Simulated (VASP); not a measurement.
Input:

```
CELL_PARAMETERS angstrom
     -1.58000     1.58000     1.58000
      1.58000    -1.58000     1.58000
      1.58000     1.58000    -1.58000
ATOMIC_POSITIONS crystal
  Mo 0.00000 0.00000 0.00000
```

Calculation: PBE GGA, VASP's PBE PAW potentials (set 64) (plane waves; VASP). Settings: 480 eV cut-off, 20×20×20 Γ-centred mesh, first-order Methfessel-Paxton smearing of 0.10 eV, potentials Mo_sv.

Stress in GPa, positive for a compressed cell; the cube axes lie along x, y and z, and the ions stay on their sites.

```csv
strain,σxx,σyy,σzz
none,0.81,0.81,0.81
"εxx = +0.5 %, εyy = +0.5 %",-2.27,-2.27,-0.78
"εxx = -0.5 %, εyy = -0.5 %",4.01,4.01,2.51
"εxx = +1.0 %, εyy = +1.0 %",-5.22,-5.22,-2.25
"εxx = -1.0 %, εyy = -1.0 %",7.34,7.34,4.33
"εxx = +1.5 %, εyy = +1.5 %",-8.04,-8.04,-3.64
"εxx = -1.5 %, εyy = -1.5 %",10.85,10.85,6.23
"εxx = +2.0 %, εyy = +2.0 %",-10.71,-10.71,-4.95
"εxx = -2.0 %, εyy = -2.0 %",14.52,14.52,8.22
```

Q: Fit C11 and C12 to these rows, and predict the stress for εxx = +3.0 %, εyy = +3.0 %.

A: Least squares on Δσ_i = −C11 ε_i − C12 (ε_j + ε_k) over all components shown gives C11 = 465 GPa and C12 = 165 GPa, and so σxx, σyy, σzz = -18.09, -18.09, -9.06 GPa. The run gave -15.60, -15.60, -7.42 GPa; the difference holds the non-linear terms and numerical noise.

Left out are shears, moved atoms, failed runs and, from the fit, strains over 2.5 %.

The compound is Mo in the bcc structure.
